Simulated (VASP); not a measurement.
Level of theory: PBE GGA, VASP's PBE PAW potentials (set 64) (plane waves; VASP).

A VASP calculation is set up with these files.

**POSCAR**
```
MgH2(110) slab
1
    3.0091737703     0.0000000000     0.0000000000
    0.0000000000     6.3780134126     0.0000000000
    0.0000000000     0.0000000000    30.9116382811
H Mg
20 10
Direct
  0.0000000000   0.5000000000   0.2532290000
  0.0000000000   0.0000000000   0.3563940000
  0.5000000000   0.8040000000   0.2936700000
  0.5000000000   0.1960000000   0.2936700000
  0.0000000000   0.5000000000   0.3341100000
  0.0000000000   0.5000000000   0.4595590000
  0.5000000000   0.3040000000   0.3968350000
  0.5000000000   0.6960000000   0.3968350000
  0.0000000000   0.0000000000   0.4372760000
  0.0000000000   0.0000000000   0.5627240000
  0.5000000000   0.8040000000   0.5000000000
  0.5000000000   0.1960000000   0.5000000000
  0.0000000000   0.5000000000   0.5404410000
  0.0000000000   0.5000000000   0.6658900000
  0.5000000000   0.3040000000   0.6031650000
  0.5000000000   0.6960000000   0.6031650000
  0.0000000000   0.0000000000   0.6436060000
  0.5000000000   0.8040000000   0.7063300000
  0.5000000000   0.1960000000   0.7063300000
  0.0000000000   0.5000000000   0.7467710000
  0.0000000000   0.0000000000   0.2936700000
  0.5000000000   0.5000000000   0.2936700000
  0.0000000000   0.5000000000   0.3968350000
  0.5000000000   0.0000000000   0.3968350000
  0.0000000000   0.0000000000   0.5000000000
  0.5000000000   0.5000000000   0.5000000000
  0.0000000000   0.5000000000   0.6031650000
  0.5000000000   0.0000000000   0.6031650000
  0.0000000000   0.0000000000   0.7063300000
  0.5000000000   0.5000000000   0.7063300000
```

### INCAR
```
SYSTEM = MgH2(110) slab
PREC = Normal
ENCUT = 400
EDIFF = 1E-5
NELM = 100
ALGO = Normal
LREAL = Auto
LASPH = .TRUE.
ISMEAR = 0
SIGMA = 0.05
GGA = PE
LWAVE = .TRUE.
LCHARG = .FALSE.
NELMIN = 4
LDIPOL = .TRUE.
IDIPOL = 3
DIPOL = 0.5 0.5 0.5
IBRION = 2
ISIF = 2
NSW = 50
EDIFFG = -0.03
```

**KPOINTS**
```
Automatic mesh
0
Gamma
7 3 1
0 0 0
```

POTCAR, in this order: H Mg (PBE.64 set). Program: vasp_std.

The resulting files:

### OSZICAR
```
...
DAV:   8    -0.869538704197E+02   -0.31817E-04   -0.31304E-06   544   0.631E-03    0.201E-03
DAV:   9    -0.869539026591E+02   -0.32239E-04   -0.36898E-06   468   0.692E-03    0.133E-03
DAV:  10    -0.869539085535E+02   -0.58944E-05   -0.10850E-06   500   0.405E-03
   3 F= -.86953909E+02 E0= -.86953909E+02  d E =-.242500E+00
       N       E                     dE             d eps       ncg     rms          rms(c)
DAV:   1    -0.869540852721E+02   -0.18261E-03   -0.74727E-03   588   0.392E-01    0.233E-02
DAV:   2    -0.869540924608E+02   -0.71886E-05   -0.20886E-04   692   0.560E-02    0.158E-02
DAV:   3    -0.869540910099E+02    0.14508E-05   -0.75528E-06   508   0.112E-02    0.773E-03
DAV:   4    -0.869540930078E+02   -0.19979E-05   -0.54975E-06   488   0.915E-03
   4 F= -.86954093E+02 E0= -.86954093E+02  d E =-.242685E+00
       N       E                     dE             d eps       ncg     rms          rms(c)
DAV:   1    -0.869826357600E+02   -0.28545E-01   -0.57942E-01   576   0.364E+00    0.201E-01
DAV:   2    -0.869817259132E+02    0.90985E-03   -0.76741E-03   656   0.333E-01    0.115E-01
DAV:   3    -0.869810726883E+02    0.65322E-03   -0.15226E-03   704   0.171E-01    0.185E-02
DAV:   4    -0.869811286590E+02   -0.55971E-04   -0.57674E-04   692   0.937E-02    0.183E-02
DAV:   5    -0.869811338808E+02   -0.52217E-05   -0.14780E-05   588   0.141E-02
   5 F= -.86981134E+02 E0= -.86981134E+02  d E =-.270409E-01
       N       E                     dE             d eps       ncg     rms          rms(c)
DAV:   1    -0.870227303490E+02   -0.41602E-01   -0.52003E+00   576   0.109E+01    0.597E-01
DAV:   2    -0.870148663833E+02    0.78640E-02   -0.73380E-02   716   0.103E+00    0.343E-01
DAV:   3    -0.870094407406E+02    0.54256E-02   -0.12906E-02   732   0.502E-01    0.626E-02
DAV:   4    -0.870100121219E+02   -0.57138E-03   -0.50876E-03   692   0.278E-01    0.555E-02
DAV:   5    -0.870100718728E+02   -0.59751E-04   -0.17009E-04   724   0.469E-02    0.523E-02
DAV:   6    -0.870102992393E+02   -0.22737E-03   -0.19361E-04   640   0.428E-02    0.314E-02
DAV:   7    -0.870106220098E+02   -0.32277E-03   -0.17868E-04   624   0.483E-02    0.297E-02
DAV:   8    -0.870107657404E+02   -0.14373E-03   -0.88092E-05   676   0.387E-02    0.102E-02
DAV:   9    -0.870108826484E+02   -0.11691E-03   -0.40614E-05   628   0.242E-02    0.151E-02
DAV:  10    -0.870109388357E+02   -0.56187E-04   -0.87172E-06   532   0.117E-02    0.118E-02
DAV:  11    -0.870109708618E+02   -0.32026E-04   -0.95565E-06   508   0.112E-02    0.447E-03
DAV:  12    -0.870110149964E+02   -0.44135E-04   -0.69881E-06   504   0.930E-03    0.134E-03
DAV:  13    -0.870110289445E+02   -0.13948E-04   -0.22415E-06   496   0.530E-03    0.240E-03
DAV:  14    -0.870110319137E+02   -0.29692E-05   -0.29958E-07   496   0.213E-03
   6 F= -.87011032E+02 E0= -.87011032E+02  d E =-.569389E-01
       N       E                     dE             d eps       ncg     rms          rms(c)
DAV:   1    -0.870118264358E+02   -0.79749E-03   -0.83593E-02   588   0.138E+00    0.764E-02
DAV:   2    -0.870117060942E+02    0.12034E-03   -0.11804E-03   680   0.130E-01    0.436E-02
DAV:   3    -0.870116218728E+02    0.84221E-04   -0.21495E-04   708   0.638E-02    0.761E-03
DAV:   4    -0.870116274131E+02   -0.55403E-05   -0.80186E-05   708   0.349E-02
   7 F= -.87011627E+02 E0= -.87011627E+02  d E =-.575344E-01
       N       E                     dE             d eps       ncg     rms          rms(c)
DAV:   1    -0.870247700551E+02   -0.13148E-01   -0.41772E-01   576   0.304E+00    0.181E-01
DAV:   2    -0.870253133349E+02   -0.54328E-03   -0.11801E-02   700   0.419E-01    0.124E-01
DAV:   3    -0.870251365337E+02    0.17680E-03   -0.30073E-04   788   0.112E-01    0.612E-02
DAV:   4    -0.870251228408E+02    0.13693E-04   -0.26836E-04   708   0.103E-01    0.773E-03
DAV:   5    -0.870251454034E+02   -0.22563E-04   -0.26416E-04   640   0.624E-02    0.111E-02
DAV:   6    -0.870251451189E+02    0.28454E-06   -0.68240E-06   464   0.106E-02
   8 F= -.87025145E+02 E0= -.87025145E+02  d E =-.135177E-01
       N       E                     dE             d eps       ncg     rms          rms(c)
DAV:   1    -0.870312969271E+02   -0.61515E-02   -0.83312E-01   576   0.429E+00    0.257E-01
DAV:   2    -0.870323746866E+02   -0.10778E-02   -0.23854E-02   672   0.593E-01    0.173E-01
DAV:   3    -0.870320186345E+02    0.35605E-03   -0.62364E-04   764   0.158E-01    0.870E-02
DAV:   4    -0.870319811888E+02    0.37446E-04   -0.52483E-04   688   0.146E-01    0.107E-02
DAV:   5    -0.870320337284E+02   -0.52540E-04   -0.53018E-04   636   0.882E-02    0.158E-02
DAV:   6    -0.870320341542E+02   -0.42573E-06   -0.13448E-05   580   0.140E-02
   9 F= -.87032034E+02 E0= -.87032034E+02  d E =-.204067E-01
       N       E                     dE             d eps       ncg     rms          rms(c)
DAV:   1    -0.870388983692E+02   -0.68646E-02   -0.64015E-01   576   0.356E+00    0.225E-01
DAV:   2    -0.870382332647E+02    0.66510E-03   -0.97944E-03   728   0.405E-01    0.133E-01
DAV:   3    -0.870375732095E+02    0.66006E-03   -0.10556E-03   724   0.215E-01    0.310E-02
DAV:   4    -0.870376406134E+02   -0.67404E-04   -0.11256E-03   716   0.140E-01    0.213E-02
DAV:   5    -0.870376519459E+02   -0.11332E-04   -0.11775E-04   700   0.374E-02    0.240E-02
DAV:   6    -0.870376524124E+02   -0.46651E-06   -0.17040E-06   396   0.528E-03
  10 F= -.87037652E+02 E0= -.87037652E+02  d E =-.561826E-02
       N       E                     dE             d eps       ncg     rms          rms(c)
DAV:   1    -0.870377455932E+02   -0.93647E-04   -0.61657E-04   640   0.105E-01    0.543E-02
DAV:   2    -0.870376947070E+02    0.50886E-04   -0.58915E-05   668   0.283E-02    0.317E-02
DAV:   3    -0.870376795308E+02    0.15176E-04   -0.92306E-05   672   0.294E-02    0.475E-03
DAV:   4    -0.870376830147E+02   -0.34840E-05   -0.60205E-06   476   0.106E-02
  11 F= -.87037683E+02 E0= -.87037683E+02  d E =-.564886E-02
       N       E                     dE             d eps       ncg     rms          rms(c)
DAV:   1    -0.870406811314E+02   -0.30016E-02   -0.18087E-01   600   0.184E+00    0.113E-01
DAV:   2    -0.870404467054E+02    0.23443E-03   -0.16314E-03   680   0.181E-01    0.673E-02
DAV:   3    -0.870402601658E+02    0.18654E-03   -0.27734E-04   788   0.126E-01    0.128E-02
DAV:   4    -0.870402870763E+02   -0.26911E-04   -0.31141E-04   712   0.752E-02    0.120E-02
DAV:   5    -0.870402903517E+02   -0.32754E-05   -0.34125E-05   580   0.209E-02
  12 F= -.87040290E+02 E0= -.87040290E+02  d E =-.260734E-02
       N       E                     dE             d eps       ncg     rms          rms(c)
DAV:   1    -0.870410471725E+02   -0.76010E-03   -0.98917E-02   592   0.136E+00    0.829E-02
DAV:   2    -0.870409207850E+02    0.12639E-03   -0.89898E-04   704   0.135E-01    0.497E-02
DAV:   3    -0.870408192262E+02    0.10156E-03   -0.14299E-04   760   0.954E-02    0.104E-02
DAV:   4    -0.870408354247E+02   -0.16198E-04   -0.16430E-04   700   0.571E-02    0.858E-03
DAV:   5    -0.870408388911E+02   -0.34664E-05   -0.26642E-05   524   0.188E-02
  13 F= -.87040839E+02 E0= -.87040839E+02  d E =-.315588E-02
       N       E                     dE             d eps       ncg     rms          rms(c)
DAV:   1    -0.870430501052E+02   -0.22147E-02   -0.19525E-01   576   0.186E+00    0.121E-01
DAV:   2    -0.870429521926E+02    0.97913E-04   -0.18928E-03   680   0.169E-01    0.727E-02
DAV:   3    -0.870428592185E+02    0.92974E-04   -0.20054E-04   700   0.599E-02    0.140E-02
DAV:   4    -0.870428693749E+02   -0.10156E-04   -0.67487E-05   696   0.321E-02    0.640E-03
DAV:   5    -0.870428703323E+02   -0.95738E-06   -0.12004E-06   436   0.481E-03
  14 F= -.87042870E+02 E0= -.87042870E+02  d E =-.203144E-02
```

**OUTCAR**
```
------------------------ aborting loop because EDIFF is reached ----------------------------------------
  FORCE on cell =-STRESS in cart. coord.  units (eV):
  Direction    XX          YY          ZZ          XY          YZ          ZX
  --------------------------------------------------------------------------------------
  Total       -2.9600783     -1.0359227     -0.1840007     -0.0000000      0.0000000      0.0000000
  in kB       -7.9939066     -2.7975846     -0.4969073     -0.0000000      0.0000000      0.0000000
  external PRESSURE =      -3.7627995 kB  Pullay stress =       0.0000000 kB
  volume of cell :      593.27
      direct lattice vectors                 reciprocal lattice vectors
     3.009173770  0.000000000  0.000000000     0.332317133  0.000000000  0.000000000
     0.000000000  6.378013413  0.000000000     0.000000000  0.156788632  0.000000000
     0.000000000  0.000000000 30.911638281     0.000000000  0.000000000  0.032350275
 POSITION                                       TOTAL-FORCE (eV/Angst)
 -----------------------------------------------------------------------------------
      3.00917      3.18901      7.78379         0.000000     -0.000000     -0.016888
      3.00917      6.37801     11.09675         0.000000      0.000000     -0.014717
      1.50459      5.18355      8.98134         0.000000     -0.013183     -0.004795
      1.50459      1.19447      8.98134        -0.000000      0.013183     -0.004795
      3.00917      3.18901     10.29915         0.000000      0.000000     -0.003294
      0.00000      3.18901     14.19823         0.000000      0.000000     -0.000052
      1.50459      1.92618     12.29634         0.000000      0.021340     -0.012550
      1.50459      4.45183     12.29634         0.000000     -0.021340     -0.012550
      0.00000      6.37801     13.55090         0.000000      0.000000     -0.026764
      3.00917      6.37801     17.36074         0.000000      0.000000      0.026764
      1.50459      5.13475     15.45582        -0.000000      0.005014     -0.000000
      1.50459      1.24327     15.45582         0.000000     -0.005014     -0.000000
      0.00000      3.18901     16.71340        -0.000000      0.000000      0.000052
      3.00917      3.18901     20.61249         0.000000      0.000000      0.003294
      1.50459      1.92618     18.61530        -0.000000      0.021340      0.012550
      1.50459      4.45183     18.61530         0.000000     -0.021340      0.012550
      3.00917      6.37801     19.81489         0.000000      0.000000      0.014717
      1.50459      5.18355     21.93029         0.000000     -0.013183      0.004795
      1.50459      1.19447     21.93029         0.000000      0.013183      0.004795
      3.00917      3.18901     23.12784         0.000000      0.000000      0.016888
      3.00917      6.37801      9.23896         0.000000     -0.000000      0.011474
      1.50459      3.18901      8.88746         0.000000     -0.000000     -0.017580
      3.00917      3.18901     12.22437         0.000000      0.000000     -0.014254
      1.50459      6.37801     12.35746         0.000000      0.000000     -0.002098
      3.00917      6.37801     15.45582         0.000000      0.000000     -0.000000
      1.50459      3.18901     15.45582         0.000000      0.000000     -0.000000
      0.00000      3.18901     18.68727         0.000000      0.000000      0.014254
      1.50459      6.37801     18.55418         0.000000      0.000000      0.002098
      3.00917      6.37801     21.67268         0.000000     -0.000000     -0.011474
      1.50459      3.18901     22.02418        -0.000000      0.000000      0.017580
 -----------------------------------------------------------------------------------
    total drift:                                0.000000     -0.000000     -0.000000
  FREE ENERGIE OF THE ION-ELECTRON SYSTEM (eV)
  ---------------------------------------------------
  free  energy   TOTEN  =       -87.0428703323 eV

  energy  without entropy=      -87.0428703323  energy(sigma->0) =      -87.04287033

 reached required accuracy - stopping structural energy minimisation
```
(Selected blocks of OUTCAR.)

File CONTCAR:
```
MgH2(110) slab
   1.00000000000000
     3.0091737702999999    0.0000000000000000    0.0000000000000000
     0.0000000000000000    6.3780134125999997    0.0000000000000000
     0.0000000000000000    0.0000000000000000   30.9116382811000001
  H               Mg
    20    10
Direct
     1.0000000000000000    0.5000000000000000    0.2518078670679130
     1.0000000000000000    1.0000000000000000    0.3589828009455887
     0.5000000000000000    0.8127213465372430    0.2905489761126520
     0.5000000000000000    0.1872786534627571    0.2905489761126520
     1.0000000000000000    0.5000000000000000    0.3331802971008081
     0.0000000000000000    0.5000000000000000    0.4593167635392039
     0.5000000000000000    0.3020036504729876    0.3977899014060114
     0.5000000000000000    0.6979963495270124    0.3977899014060114
     0.0000000000000000    1.0000000000000000    0.4383753861600864
     1.0000000000000000    1.0000000000000000    0.5616246138399137
     0.5000000000000000    0.8050700848883898    0.5000000000000000
     0.5000000000000000    0.1949299151116102    0.5000000000000000
     0.0000000000000000    0.5000000000000000    0.5406832364607960
     1.0000000000000000    0.5000000000000000    0.6668197028991918
     0.5000000000000000    0.3020036504729876    0.6022100985939884
     0.5000000000000000    0.6979963495270124    0.6022100985939884
     1.0000000000000000    1.0000000000000000    0.6410171990544115
     0.5000000000000000    0.8127213465372430    0.7094510238873482
     0.5000000000000000    0.1872786534627571    0.7094510238873482
     1.0000000000000000    0.5000000000000000    0.7481921329320870
     1.0000000000000000    1.0000000000000000    0.2988828985116744
     0.5000000000000000    0.5000000000000000    0.2875117675682947
     1.0000000000000000    0.5000000000000000    0.3954617814746346
     0.5000000000000000    1.0000000000000000    0.3997671778273882
     1.0000000000000000    1.0000000000000000    0.5000000000000000
     0.5000000000000000    0.5000000000000000    0.5000000000000000
     0.0000000000000000    0.5000000000000000    0.6045382185253655
     0.5000000000000000    1.0000000000000000    0.6002328221726118
     1.0000000000000000    1.0000000000000000    0.7011171014883257
     0.5000000000000000    0.5000000000000000    0.7124882324317053
```

File OUTCAR:
```
 val. band max:       -2.9579780394   @ k =   0.4286   0.0000   0.0000

 cond. band min:       0.4587867996   @ k =   0.4286   0.3333   0.0000


 Fermi energy:        -2.6889473338

 k-point     1 :       0.0000    0.0000    0.0000
  band No.  band energies     occupation
      1      -9.8007      2.00000
      2      -9.4206      2.00000
      3      -8.8465      2.00000
      4      -8.2198      2.00000
      5      -7.5281      2.00000
      6      -7.1007      2.00000
      7      -6.7117      2.00000
      8      -6.1113      2.00000
      9      -6.1001      2.00000
     10      -5.8458      2.00000
     11      -5.8227      2.00000
     12      -5.5460      2.00000
     13      -5.4433      2.00000
     14      -5.2657      2.00000
     15      -4.9985      2.00000
     16      -4.7396      2.00000
     17      -4.3891      2.00000
     18      -4.1356      2.00000
     19      -3.6948      2.00000
     20      -3.4743      2.00000
     21       1.3765      0.00000
     22       1.4579      0.00000
     23       1.5012      0.00000
     24       1.6916      0.00000
     25       1.9681      0.00000
     26       2.1913      0.00000
     27       2.9811      0.00000
     28       3.0547      0.00000
     29       3.2590      0.00000
     30       3.4062      0.00000
     31       3.9721      0.00000
     32       4.2848      0.00000
     33       4.3399      0.00000
     34       4.7525      0.00000
     35       4.8739      0.00000
     36       4.9607      0.00000

 k-point     2 :       0.1429    0.0000    0.0000
  band No.  band energies     occupation
      1      -9.4959      2.00000
      2      -9.1205      2.00000
      3      -8.5534      2.00000
      4      -7.9379      2.00000
      5      -7.2607      2.00000
      6      -6.8437      2.00000
      7      -6.4645      2.00000
      8      -5.8725      2.00000
      9      -5.8600      2.00000
     10      -5.6110      2.00000
     11      -5.5985      2.00000
     12      -5.3203      2.00000
...
```

The cell is a thin slab with vacuum, built from MgH2 (rutile): (110) face.
